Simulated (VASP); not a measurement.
Consider the following.

```yaml
crystal:
  lattice:
    - [0.00000, 2.74121, 2.74121]
    - [2.74121, 0.00000, 2.74121]
    - [2.74121, 2.74121, 0.00000]
  atoms:
    - { symbol: Ce, position: [0.00000, 0.00000, 0.00000] }
    - { symbol: H, position: [0.75000, 0.75000, 0.75000] }
    - { symbol: H, position: [0.25000, 0.25000, 0.25000] }
```

All values below come from r2SCAN meta-GGA, VASP's PBE PAW potentials (set 64) (plane waves; VASP). Settings: 480 eV cut-off, 10×10×10 Γ-centred mesh, first-order Methfessel-Paxton smearing of 0.10 eV, potentials Ce H.

The run has a spin-polarised start.

Stress in GPa, positive for a compressed cell; the cube axes lie along x, y and z, and the ions stay on their sites.

```
strain                                      σxx    σyy    σzz
----------------------------------------  -----  -----  -----
none                                      -0.16  -0.16  -0.16
εxx = -1.0 %, εzz = -1.0 %                 1.15   0.71   1.15
εxx = -1.0 %, εyy = -1.0 %, εzz = -1.0 %   1.67   1.67   1.67
```

Q: Fit C11 and C12 to these rows, and predict the stress for εxx = +2.0 %, εyy = +2.0 %, εzz = +2.0 %.

A: Least squares on Δσ_i = −C11 ε_i − C12 (ε_j + ε_k) over all components shown gives C11 = 89 GPa and C12 = 45 GPa, and so σxx, σyy, σzz = -3.77, -3.77, -3.77 GPa. The run gave -3.07, -3.07, -3.07 GPa; the difference holds the non-linear terms and numerical noise.

Left out are shears, moved atoms, failed runs and, from the fit, strains over 2.5 %.

The structure comes from a computed database's CeH2 entry (Fm-3m); how it stands against other phases isn't given here. The spin order is the one that the start imposed; others were not tried in this run.
